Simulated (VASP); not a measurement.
OSZICAR of a VASP run on Al2Pt:

OSZICAR:
```
       N       E                     dE             d eps       ncg     rms          rms(c)
DAV:   1     0.626310517148E+03    0.62631E+03   -0.42661E+04  1848   0.109E+03
DAV:   2    -0.690211743765E+02   -0.69533E+03   -0.65786E+03  2436   0.220E+02
DAV:   3    -0.129230561064E+03   -0.60209E+02   -0.58108E+02  2288   0.613E+01
DAV:   4    -0.131544678543E+03   -0.23141E+01   -0.23039E+01  2408   0.124E+01
DAV:   5    -0.131634539507E+03   -0.89861E-01   -0.89806E-01  2512   0.250E+00    0.233E+01
DAV:   6    -0.130063631000E+03    0.15709E+01   -0.52465E+01  2094   0.269E+01    0.851E+00
DAV:   7    -0.137328128998E+03   -0.72645E+01   -0.62854E+01  2532   0.437E+01    0.110E+01
DAV:   8    -0.125742118388E+03    0.11586E+02   -0.25557E+01  2278   0.227E+01    0.323E+00
DAV:   9    -0.125980031882E+03   -0.23791E+00   -0.56974E+00  2128   0.777E+00    0.219E+00
DAV:  10    -0.125885629533E+03    0.94402E-01   -0.44315E-01  2043   0.353E+00    0.135E+00
DAV:  11    -0.125875995799E+03    0.96337E-02   -0.12647E-01  2240   0.137E+00    0.108E+00
DAV:  12    -0.125876114335E+03   -0.11854E-03   -0.90827E-03  2200   0.397E-01    0.941E-01
DAV:  13    -0.125868437434E+03    0.76769E-02   -0.23373E-02  2043   0.466E-01    0.539E-01
DAV:  14    -0.125866330125E+03    0.21073E-02   -0.10586E-02  2208   0.608E-01    0.319E-01
DAV:  15    -0.125866569283E+03   -0.23916E-03   -0.16288E-03  2000   0.149E-01    0.203E-01
DAV:  16    -0.125866984264E+03   -0.41498E-03   -0.87917E-04  2168   0.109E-01    0.980E-02
DAV:  17    -0.125867051474E+03   -0.67210E-04   -0.48177E-04  2176   0.945E-02    0.946E-02
DAV:  18    -0.125867178065E+03   -0.12659E-03   -0.97272E-05  2008   0.365E-02    0.793E-02
DAV:  19    -0.125867477782E+03   -0.29972E-03   -0.22129E-04  1971   0.450E-02    0.367E-02
DAV:  20    -0.125867580086E+03   -0.10230E-03   -0.28467E-05  1448   0.290E-02    0.150E-02
DAV:  21    -0.125867659640E+03   -0.79554E-04   -0.11557E-05  1264   0.113E-02    0.953E-03
DAV:  22    -0.125867714385E+03   -0.54745E-04   -0.63485E-06  1272   0.884E-03    0.805E-03
DAV:  23    -0.125867741743E+03   -0.27358E-04   -0.50062E-06  1272   0.596E-03    0.576E-03
DAV:  24    -0.125867758956E+03   -0.17212E-04   -0.17014E-06  1216   0.358E-03    0.389E-03
DAV:  25    -0.125867764989E+03   -0.60337E-05   -0.98760E-07  1144   0.404E-03
   1 F= -.12586776E+03 E0= -.12586957E+03  d E =-.125868E+03
       N       E                     dE             d eps       ncg     rms          rms(c)
DAV:   1    -0.125867983157E+03   -0.22420E-03   -0.59328E-02  1918   0.677E-01    0.203E-02
DAV:   2    -0.125868049488E+03   -0.66331E-04   -0.79441E-04  2096   0.105E-01    0.194E-02
DAV:   3    -0.125868046870E+03    0.26172E-05   -0.36022E-05  1659   0.232E-02    0.156E-02
DAV:   4    -0.125868046921E+03   -0.50891E-07   -0.22579E-05  1248   0.252E-02
   2 F= -.12586805E+03 E0= -.12586990E+03  d E =-.281932E-03
```

Q: Which electronic solver shows in the log?

A: It is blocked Davidson (ALGO = Normal, or the opening steps of other solvers). The INCAR had ALGO = Normal.

Q: Can the final energy be trusted as converged?

A: The run converged. It stopped with EDIFF = 1E-5, NELM = 100, NSW = 120 and EDIFFG = -0.03 after 2 ionic steps (PBE GGA, plane waves, VASP's PBE PAW potentials (set 64)).

The cell is a thin slab with vacuum, built from PtAl2 (fluorite): (110) face.
